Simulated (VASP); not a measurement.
All values below come from PBE GGA, VASP's PBE PAW potentials (set 64) (plane waves; VASP).

Input for VASP

**KPOINTS**
```
Automatic mesh
0
Gamma
4 4 1
0 0 0
```

### POSCAR
```
Ge(100) with 1 NH2 and H
1.0
  8.1458700000   0.0000000000   0.0000000000
  0.0000000000   8.1458700000   0.0000000000
  0.0000000000   0.0000000000  28.2496000000
Ge H N
32 13 1
Cart
  8.1449448996   8.1458206963   8.4738909194
  2.0365654671   0.0017725177   9.8760882090
  2.0366666445   2.0102000075  11.3462457874
  0.0010976829   1.9910743959  12.8018258547
  8.1407205084   8.1446460374  14.3483829395
  2.0330255824   8.1314802604  15.8393193247
  2.0351593303   2.1321871371  17.1953406064
  8.1367036146   2.7720072333  18.5022840670
  8.1457741940   4.0700289894   8.4942110685
  2.0355247035   4.0698901349   9.9104256063
  2.0336356852   6.1335247997  11.3392569127
  0.0015689744   6.1549059008  12.8009475633
  8.1409726451   4.0726235549  14.1591355017
  2.0152975349   4.0550892031  15.5919453744
  2.0263544985   5.9762942392  17.1843083212
  8.1420306348   5.3242971712  18.4601373249
  4.0738882452   0.0003736364   8.4746676252
  6.1081370375   8.1451569586   9.8773140185
  6.1111837240   2.0106040573  11.3482443364
  4.0718771895   1.9931828044  12.8023057306
  4.0681857297   8.1337225121  14.3334493591
  6.0998389317   8.1337263512  15.8330265060
  6.1087145446   2.1377628679  17.1665530831
  4.0799625251   2.7854620828  18.4537715855
  4.0743262307   4.0729024825   8.4982069801
  6.1104779039   4.0722103988   9.9147306956
  6.1095893386   6.1323025143  11.3488167892
  4.0662915135   6.1373840644  12.7975319352
  4.0582123875   4.0640831258  14.1810386285
  6.1064847862   4.0650937660  15.5775543276
  6.1160596642   5.9829432576  17.1799835504
  4.0740895581   5.3462047921  18.4526078545
  8.1448148858   1.2294633967   7.5241470738
  0.0001622046   6.9162428306   7.5235444929
  0.0005891378   5.2996956573   7.5414083535
  8.1452176062   2.8444582653   7.5377093396
  4.0743590504   1.2305547193   7.5238214040
  4.0739755542   6.9163951347   7.5234066631
  4.0737642243   5.2992445610   7.5428037566
  4.0741997074   2.8473077419   7.5421789715
  7.4039029040   2.5634735918  20.8554440058
  0.0044796721   1.1866933898  20.3941527562
  8.1423499586   5.8868524424  19.9267657344
  4.0827250161   2.2475840666  19.9370748016
  4.0748309610   5.8906404276  19.9316314314
  0.0591103558   2.2066790777  20.3271996391
```

INCAR:
```
ALGO = Normal
DIPOL = 0.5 0.5 0.5
EDIFF = 1E-5
EDIFFG = -0.03
ENCUT = 450
GGA = PE
IBRION = 2
IDIPOL = 3
ISIF = 2
ISMEAR = 0
LASPH = .TRUE.
LCHARG = .FALSE.
LDIPOL = .TRUE.
LMAXMIX = 4
LREAL = Auto
LWAVE = .TRUE.
NELM = 100
NELMIN = 4
NSW = 120
PREC = Normal
SIGMA = 0.05
SYMPREC = 1E-4
SYSTEM = Ge(100) with 1 NH2 and H
```

POTCAR, in this order: Ge H N (PBE.64 set). Program: vasp_std.

What VASP printed:

File OSZICAR:
```
...
DAV:   1    -0.192655128102E+03    0.10744E-02   -0.37844E-01  1940   0.175E+00    0.165E-01
DAV:   2    -0.192656114120E+03   -0.98602E-03   -0.11159E-02  2336   0.258E-01    0.869E-02
DAV:   3    -0.192656070311E+03    0.43809E-04   -0.27828E-04  2408   0.443E-02    0.537E-02
DAV:   4    -0.192656065758E+03    0.45530E-05   -0.10716E-04  2264   0.297E-02    0.113E-02
DAV:   5    -0.192656071646E+03   -0.58877E-05   -0.45375E-05  1976   0.163E-02
  41 F= -.19265607E+03 E0= -.19265607E+03  d E =-.399120E-03
       N       E                     dE             d eps       ncg     rms          rms(c)
DAV:   1    -0.192655936384E+03    0.12937E-03   -0.15490E-01  1940   0.112E+00    0.100E-01
DAV:   2    -0.192656323826E+03   -0.38744E-03   -0.44603E-03  2336   0.163E-01    0.557E-02
DAV:   3    -0.192656302481E+03    0.21345E-04   -0.11140E-04  2400   0.280E-02    0.343E-02
DAV:   4    -0.192656298404E+03    0.40771E-05   -0.47875E-05  2079   0.199E-02
  42 F= -.19265630E+03 E0= -.19265630E+03  d E =-.625878E-03
       N       E                     dE             d eps       ncg     rms          rms(c)
DAV:   1    -0.192656593095E+03   -0.29061E-03   -0.90915E-03  1940   0.262E-01    0.248E-02
DAV:   2    -0.192656621503E+03   -0.28408E-04   -0.32894E-04  2384   0.428E-02    0.155E-02
DAV:   3    -0.192656619678E+03    0.18246E-05   -0.87719E-06  1365   0.795E-03    0.103E-02
DAV:   4    -0.192656619406E+03    0.27222E-06   -0.52857E-06  1322   0.652E-03
  43 F= -.19265662E+03 E0= -.19265662E+03  d E =-.321002E-03
       N       E                     dE             d eps       ncg     rms          rms(c)
DAV:   1    -0.192656792218E+03   -0.17254E-03   -0.29605E-02  1940   0.473E-01    0.475E-02
DAV:   2    -0.192656882707E+03   -0.90489E-04   -0.10453E-03  2392   0.767E-02    0.267E-02
DAV:   3    -0.192656878809E+03    0.38978E-05   -0.40572E-05  1968   0.161E-02    0.169E-02
DAV:   4    -0.192656878160E+03    0.64878E-06   -0.81422E-06  1381   0.947E-03
  44 F= -.19265688E+03 E0= -.19265688E+03  d E =-.579756E-03
       N       E                     dE             d eps       ncg     rms          rms(c)
DAV:   1    -0.192657212404E+03   -0.33360E-03   -0.16588E-02  1940   0.368E-01    0.350E-02
DAV:   2    -0.192657275945E+03   -0.63541E-04   -0.70393E-04  2368   0.630E-02    0.211E-02
DAV:   3    -0.192657272989E+03    0.29563E-05   -0.12919E-05  1423   0.994E-03    0.140E-02
DAV:   4    -0.192657272366E+03    0.62272E-06   -0.11198E-05  1549   0.962E-03
  45 F= -.19265727E+03 E0= -.19265727E+03  d E =-.394206E-03
       N       E                     dE             d eps       ncg     rms          rms(c)
DAV:   1    -0.192657326243E+03   -0.53254E-04   -0.15635E-02  1940   0.357E-01    0.342E-02
DAV:   2    -0.192657386998E+03   -0.60755E-04   -0.66333E-04  2368   0.614E-02    0.198E-02
DAV:   3    -0.192657384462E+03    0.25361E-05   -0.11770E-05  1416   0.972E-03    0.130E-02
DAV:   4    -0.192657384080E+03    0.38169E-06   -0.98754E-06  1501   0.906E-03
  46 F= -.19265738E+03 E0= -.19265738E+03  d E =-.505920E-03
       N       E                     dE             d eps       ncg     rms          rms(c)
DAV:   1    -0.192657572651E+03   -0.18819E-03   -0.15979E-02  1940   0.364E-01    0.332E-02
DAV:   2    -0.192657625474E+03   -0.52823E-04   -0.57964E-04  2376   0.581E-02    0.173E-02
DAV:   3    -0.192657623330E+03    0.21443E-05   -0.10441E-05  1400   0.962E-03    0.110E-02
DAV:   4    -0.192657623187E+03    0.14326E-06   -0.89052E-06  1486   0.864E-03
  47 F= -.19265762E+03 E0= -.19265762E+03  d E =-.239107E-03
       N       E                     dE             d eps       ncg     rms          rms(c)
DAV:   1    -0.192657660102E+03   -0.36772E-04   -0.17805E-02  1940   0.384E-01    0.352E-02
DAV:   2    -0.192657719222E+03   -0.59120E-04   -0.64747E-04  2384   0.615E-02    0.183E-02
DAV:   3    -0.192657716870E+03    0.23526E-05   -0.11573E-05  1400   0.101E-02    0.116E-02
DAV:   4    -0.192657716733E+03    0.13637E-06   -0.98467E-06  1520   0.911E-03
  48 F= -.19265772E+03 E0= -.19265772E+03  d E =-.332653E-03
       N       E                     dE             d eps       ncg     rms          rms(c)
DAV:   1    -0.192657909985E+03   -0.19312E-03   -0.64878E-03  1943   0.218E-01    0.268E-02
DAV:   2    -0.192657930254E+03   -0.20269E-04   -0.28494E-04  2392   0.425E-02    0.161E-02
DAV:   3    -0.192657929682E+03    0.57207E-06   -0.33224E-05  1903   0.143E-02    0.100E-02
DAV:   4    -0.192657929299E+03    0.38345E-06   -0.31911E-06  1266   0.640E-03
  49 F= -.19265793E+03 E0= -.19265793E+03  d E =-.212566E-03
       N       E                     dE             d eps       ncg     rms          rms(c)
DAV:   1    -0.192657953569E+03   -0.23887E-04   -0.12316E-03  1959   0.948E-02    0.125E-02
DAV:   2    -0.192657955854E+03   -0.22846E-05   -0.48688E-05  1816   0.186E-02    0.714E-03
DAV:   3    -0.192657956052E+03   -0.19790E-06   -0.11219E-05  1482   0.827E-03    0.428E-03
DAV:   4    -0.192657956053E+03   -0.16380E-08   -0.14243E-06   988   0.414E-03
  50 F= -.19265796E+03 E0= -.19265796E+03  d E =-.239320E-03
       N       E                     dE             d eps       ncg     rms          rms(c)
DAV:   1    -0.192658092734E+03   -0.13668E-03   -0.10809E-02  1940   0.296E-01    0.280E-02
DAV:   2    -0.192658133981E+03   -0.41247E-04   -0.46084E-04  2376   0.516E-02    0.173E-02
DAV:   3    -0.192658131679E+03    0.23025E-05   -0.92829E-06  1389   0.844E-03    0.114E-02
DAV:   4    -0.192658131066E+03    0.61212E-06   -0.76638E-06  1411   0.776E-03
  51 F= -.19265813E+03 E0= -.19265813E+03  d E =-.175013E-03
       N       E                     dE             d eps       ncg     rms          rms(c)
DAV:   1    -0.192658136800E+03   -0.51216E-05   -0.74006E-04  1954   0.775E-02    0.790E-03
DAV:   2    -0.192658139704E+03   -0.29037E-05   -0.31006E-05  1572   0.138E-02    0.424E-03
DAV:   3    -0.192658139739E+03   -0.35026E-07   -0.13557E-06  1020   0.327E-03    0.261E-03
DAV:   4    -0.192658139868E+03   -0.12931E-06   -0.69209E-07   981   0.225E-03
  52 F= -.19265814E+03 E0= -.19265814E+03  d E =-.183815E-03
       N       E                     dE             d eps       ncg     rms          rms(c)
DAV:   1    -0.192658259551E+03   -0.11981E-03   -0.13479E-02  1940   0.337E-01    0.288E-02
DAV:   2    -0.192658301346E+03   -0.41795E-04   -0.47319E-04  2376   0.524E-02    0.165E-02
DAV:   3    -0.192658298859E+03    0.24874E-05   -0.12147E-05  1429   0.106E-02    0.106E-02
DAV:   4    -0.192658298363E+03    0.49592E-06   -0.59857E-06  1357   0.716E-03
  53 F= -.19265830E+03 E0= -.19265830E+03  d E =-.158495E-03
       N       E                     dE             d eps       ncg     rms          rms(c)
DAV:   1    -0.192658325019E+03   -0.26160E-04   -0.10455E-02  1940   0.297E-01    0.258E-02
DAV:   2    -0.192658357146E+03   -0.32127E-04   -0.36139E-04  2384   0.460E-02    0.142E-02
DAV:   3    -0.192658355454E+03    0.16924E-05   -0.91881E-06  1397   0.932E-03    0.894E-03
DAV:   4    -0.192658355249E+03    0.20460E-06   -0.45064E-06  1277   0.629E-03
  54 F= -.19265836E+03 E0= -.19265836E+03  d E =-.215381E-03
       N       E                     dE             d eps       ncg     rms          rms(c)
DAV:   1    -0.192658512139E+03   -0.15669E-03   -0.66258E-03  1942   0.227E-01    0.279E-02
DAV:   2    -0.192658529396E+03   -0.17257E-04   -0.25313E-04  2400   0.415E-02    0.153E-02
DAV:   3    -0.192658530254E+03   -0.85823E-06   -0.37322E-05  1944   0.152E-02    0.959E-03
DAV:   4    -0.192658529924E+03    0.32963E-06   -0.29469E-06  1133   0.621E-03
  55 F= -.19265853E+03 E0= -.19265853E+03  d E =-.174675E-03
```

File OUTCAR:
```
------------------------ aborting loop because EDIFF is reached ----------------------------------------
  FORCE on cell =-STRESS in cart. coord.  units (eV):
  Direction    XX          YY          ZZ          XY          YZ          ZX
  --------------------------------------------------------------------------------------
  Total        1.4860300      5.2313337     -1.5845168     -0.0725789      0.4067651      0.3914855
  in kB        1.2701380      4.4713200     -1.3543165     -0.0620346      0.3476699      0.3346101
  external PRESSURE =       1.4623805 kB  Pullay stress =       0.0000000 kB
  volume of cell :     1874.51
      direct lattice vectors                 reciprocal lattice vectors
     8.145870000  0.000000000  0.000000000     0.122761596  0.000000000  0.000000000
     0.000000000  8.145870000  0.000000000     0.000000000  0.122761596  0.000000000
     0.000000000  0.000000000 28.249600000     0.000000000  0.000000000  0.035398731
 POSITION                                       TOTAL-FORCE (eV/Angst)
 -----------------------------------------------------------------------------------
      8.13358      8.13909      8.47160         0.004313      0.001360     -0.001658
      2.02523      8.14304      9.87712        -0.007602     -0.008277     -0.007257
      2.03308      1.99666     11.35948        -0.003699      0.004226      0.000887
      8.14377      1.98838     12.80631         0.000183     -0.004385      0.004458
      8.14425      8.14494     14.35317         0.000424      0.007623     -0.006014
      2.03520      8.12627     15.84250         0.004610     -0.009633      0.003510
      2.02210      2.13172     17.16704        -0.000155      0.019344      0.013152
      8.13474      2.79356     18.45706         0.002921      0.005983     -0.008793
      8.14463      4.07255      8.53832         0.000136     -0.006938     -0.001660
      2.03227      4.07123      9.95407        -0.003601     -0.003852      0.007643
      2.02155      6.14483     11.36116         0.009441      0.006231      0.005721
      8.13483      6.15485     12.81030         0.007293      0.001432      0.001834
      8.14418      4.07134     14.15895        -0.000579     -0.014135      0.010997
      2.03149      4.05024     15.56460        -0.006836     -0.002340     -0.005298
      2.02917      5.96499     17.15959        -0.001919      0.003875     -0.006767
      8.12622      5.33527     18.42751         0.007578      0.004406      0.002186
      4.06385      8.13803      8.47387        -0.003027      0.000674      0.002753
      6.09942      8.13140      9.88038        -0.001950     -0.005476     -0.002124
      6.10562      1.99181     11.35899         0.002368     -0.001786      0.006019
      4.07002      1.98721     12.80621        -0.008313      0.001816      0.000468
      4.07086      8.14466     14.35147         0.006258      0.004396      0.001307
      6.09939      8.13645     15.83917        -0.003754     -0.003382      0.001146
      6.09199      2.14323     17.15368        -0.005473     -0.006672     -0.006097
      4.06239      2.78096     18.43513        -0.005470      0.002331     -0.006719
      4.07152      4.07178      8.54251        -0.005360     -0.000724      0.000970
      6.10839      4.06901      9.95602        -0.005806     -0.008218      0.010346
      6.09556      6.13709     11.37136        -0.003259     -0.006551     -0.012664
      4.05416      6.15328     12.81117         0.000859      0.002366     -0.012142
      4.06912      4.06881     14.15613        -0.013692      0.002919      0.002974
      6.10475      4.05917     15.55712         0.003539      0.000676     -0.001568
      6.08884      5.97552     17.15019         0.003153     -0.003485     -0.008214
      4.06469      5.31063     18.43951        -0.006681     -0.011351     -0.011928
      8.12402      1.22613      7.52838         0.001852     -0.000770      0.000317
      8.14211      6.91944      7.51137        -0.000794      0.006908     -0.000830
      8.14424      5.30301      7.59364         0.000749     -0.002754      0.008090
      8.14165      2.84594      7.58802         0.001592      0.002855      0.009898
      4.07521      1.22508      7.53124        -0.003522      0.001902     -0.002462
      4.06127      6.91880      7.51323         0.000320      0.006188     -0.000933
      4.07365      5.30114      7.59631         0.001208     -0.001760      0.008536
      4.07204      2.84658      7.59154        -0.000870     -0.007630      0.005388
      7.48734      2.60389     20.82069         0.017871     -0.003048     -0.003706
      0.09817      1.21928     20.34904         0.013009     -0.007033     -0.002135
      8.12675      5.88200     19.89874         0.001863      0.004583      0.000885
      4.08482      2.24285     19.90528        -0.002191     -0.000400     -0.001785
      4.07250      5.85518     19.90887         0.001231      0.005487     -0.001714
      0.12069      2.23864     20.26680         0.001781      0.023017      0.002985
 -----------------------------------------------------------------------------------
    total drift:                               -0.083602     -0.062481      0.076094
  FREE ENERGIE OF THE ION-ELECTRON SYSTEM (eV)
  ---------------------------------------------------
  free  energy   TOTEN  =      -192.6585299243 eV

  energy  without entropy=     -192.6585299243  energy(sigma->0) =     -192.65852992

 reached required accuracy - stopping structural energy minimisation
```
(Selected blocks of OUTCAR.)

### CONTCAR
```
Ge(100) with 1 NH2 and H
   1.00000000000000
     8.1458700000000004    0.0000000000000000    0.0000000000000000
     0.0000000000000000    8.1458700000000004    0.0000000000000000
     0.0000000000000000    0.0000000000000000   28.2496000000000009
  Ge              H               N
    32    13     1
Direct
     0.9984918632473417    0.9991672927211317    0.2998840181310222
     0.2486200016691424    0.9996529989735176    0.3496376865581957
     0.2495835584611888    0.2451133659115874    0.4021112070172470
     0.9997417314750666    0.2440967611207285    0.4533272944575694
     0.9998006297538801    0.9998863809311096    0.5080840296469045
     0.2498450089105364    0.9975943483463356    0.5608043861841300
     0.2482364651846886    0.2616938247096786    0.6076915155794714
     0.9986333779113489    0.3429414697093070    0.6533564197422745
     0.9998473265356680    0.4999522148317148    0.3022458671498591
     0.2494848120114830    0.4997912702209948    0.3523614208444504
     0.2481685243498987    0.7543497419241912    0.4021707840634940
     0.9986448924291841    0.7555796707040846    0.4534683675488889
     0.9997922685574990    0.4998036812210997    0.5012088306246595
     0.2493891763032059    0.4972135136807165    0.5509670259225257
     0.2491041967221058    0.7322722642725552    0.6074277273096153
     0.9975880871277817    0.6549660853579787    0.6523103412154837
     0.4988850950228035    0.9990372423265784    0.2999641168661017
     0.7487742597289506    0.9982233157580540    0.3497527785182112
     0.7495358004001198    0.2445183449658488    0.4020938582012529
     0.4996416656363115    0.2439528959721702    0.4533237433673210
     0.4997455418613448    0.9998514285488931    0.5080239774375015
     0.7487712468386182    0.9988439045980615    0.5606865548743181
     0.7478623209831226    0.2631067047054518    0.6072184462107172
     0.4987049972193625    0.3413948840746365    0.6525801163055550
     0.4998262383312865    0.4998581614579297    0.3023939473934496
     0.7498760309893713    0.4995178132864597    0.3524306019022411
     0.7483011691266561    0.7533991038718979    0.4025316390852431
     0.4976948192787293    0.7553870660811886    0.4534989960967378
     0.4995316214435001    0.4994939867758267    0.5011090312260136
     0.7494289395169713    0.4983107936301169    0.5507021658071386
     0.7474761192005593    0.7335649062591910    0.6070948734122689
     0.4989879828505993    0.6519413988362223    0.6527354104073436
     0.9973180425139831    0.1505217060058041    0.2664952360223167
     0.9995390005041823    0.8494417077705099    0.2658931382246205
     0.9997998839432133    0.6510064538166330    0.2688050788146073
     0.9994816500030674    0.3493720505770948    0.2686064219862053
     0.5002789979390342    0.1503922508814580    0.2665962628266784
     0.4985681848061730    0.8493629054717281    0.2659586672290022
     0.5000876743701361    0.6507763733417860    0.2688996836233067
     0.4998897160931544    0.3494504879319836    0.2687308006900163
     0.9191574560380290    0.3196576109145390    0.7370259950108059
     0.0120520316854506    0.1496804849631370    0.7203301064189118
     0.9976525811032344    0.7220831694820277    0.7043900130297670
     0.5014595016706446    0.2753353509885814    0.7046217774843310
     0.4999465661557012    0.7187913658444210    0.7047486861039816
     0.0148159439956816    0.2748192459250337    0.7174189533282394
```

**OUTCAR**
```
 val. band max:       -1.4141079843   @ k =   0.0000   0.2500   0.0000

 cond. band min:      -0.6952254570   @ k =   0.0000   0.0000   0.0000


 Fermi energy:        -1.1548718601

 k-point     1 :       0.0000    0.0000    0.0000
  band No.  band energies     occupation
      1     -17.7676      2.00000
      2     -13.1725      2.00000
      3     -12.7382      2.00000
      4     -11.9710      2.00000
      5     -11.5795      2.00000
      6     -11.4828      2.00000
      7     -11.4629      2.00000
      8     -11.4564      2.00000
      9     -11.4373      2.00000
     10     -11.3953      2.00000
     11     -11.1147      2.00000
     12     -10.8654      2.00000
     13     -10.7894      2.00000
     14     -10.7598      2.00000
     15      -9.9541      2.00000
     16      -9.6161      2.00000
     17      -9.5994      2.00000
     18      -9.5956      2.00000
     19      -9.5942      2.00000
     20      -9.5679      2.00000
     21      -9.5258      2.00000
     22      -9.4807      2.00000
     23      -9.1334      2.00000
     24      -8.5932      2.00000
     25      -8.2151      2.00000
     26      -8.1082      2.00000
     27      -8.0620      2.00000
     28      -7.9824      2.00000
     29      -7.9296      2.00000
     30      -7.7444      2.00000
     31      -7.6408      2.00000
     32      -7.5979      2.00000
     33      -6.7017      2.00000
     34      -6.5538      2.00000
     35      -6.2804      2.00000
     36      -5.7769      2.00000
     37      -5.3509      2.00000
     38      -5.0983      2.00000
     39      -4.8441      2.00000
     40      -4.4787      2.00000
     41      -4.4508      2.00000
     42      -4.3656      2.00000
     43      -4.3070      2.00000
     44      -4.2237      2.00000
     45      -4.1710      2.00000
     46      -4.1640      2.00000
     47      -4.1167      2.00000
     48      -3.9467      2.00000
     49      -3.9105      2.00000
     50      -3.8578      2.00000
     51      -3.7939      2.00000
...
```

Only the atoms relax here: ISIF = 2 holds the cell fixed.

The cell is a thin slab with vacuum, built from Ge (diamond).
